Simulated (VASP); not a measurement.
VASP 6.6.1 run: NaH

INCAR

```
MAGMOM = 1
GGA = PE
IBRION = -1
LASPH = .TRUE.
NBANDS = 11
EDIFF = 1E-7
ISPIN = 2
NELM = 55
ENCUT = 520
LWAVE = .FALSE.
LREAL = .FALSE.
SIGMA = 0.02
PREC = Accurate
ISIF = 2
ISMEAR = -1
LCHARG = .FALSE.
NSW = 0
```

KPOINTS

```
KPOINTS created by Atomic Simulation Environment
0
Gamma
8 8 8
0 0 0
```

POSCAR

```
Na H
 1.0000000000000000
     0.0000000000000000    2.5969210544000001    2.5969210544000001
     2.7433874019000002    0.0000000000000000    2.5969210544000001
     2.7433874019000002    2.5969210544000001    0.0000000000000000
 Na  H
   1   1
Cartesian
  0.0000000000000000  0.0000000000000000  0.0000000000000000
  1.3716937009500001  1.2984605272000000  1.2984605272000000
```

The recommended PBE PAW datasets give the neutral cell 8 valence electrons.

Command

```
mpirun -np 1 vasp_std
```

Standard output (part)

```
POSCAR found type information on POSCAR NaH
 POSCAR found :  2 types and       2 ions
|     EEEEEEE  RRRRRR   RRRRRR   OOOOOOO  RRRRRR      ###     ###     ###     |
|     E        R     R  R     R  O     O  R     R     ###     ###     ###     |
|     E        R     R  R     R  O     O  R     R     ###     ###     ###     |
|     EEEEE    RRRRRR   RRRRRR   O     O  RRRRRR       #       #       #      |
|     E        R    R   R    R   O     O  R    R      ###     ###     ###     |
|     EEEEEEE  R     R  R     R  OOOOOOO  R     R     ###     ###     ###     |
|     ERROR: You have set 1 value(s) for MAGMOM; however for                  |
|     spin-polarized calculations (ISPIN=2), MAGMOM has to be a list of       |
|     NIONS values. NIONS=2 in your calculation.                              |
|       ---->  I REFUSE TO CONTINUE WITH THIS SICK JOB ... BYE!!! <----       |
```

VASP stopped before the first electronic step.

Task: Why shouldn't this run be trusted?

Result: Too few starting moments. VASP stopped before the first electronic step.

Cost: the VASP run behind this (2 atoms in its input) lasted 0.4 s of wall time on one MPI rank of Intel Xeon 6975P-C. The host was shared with other jobs.
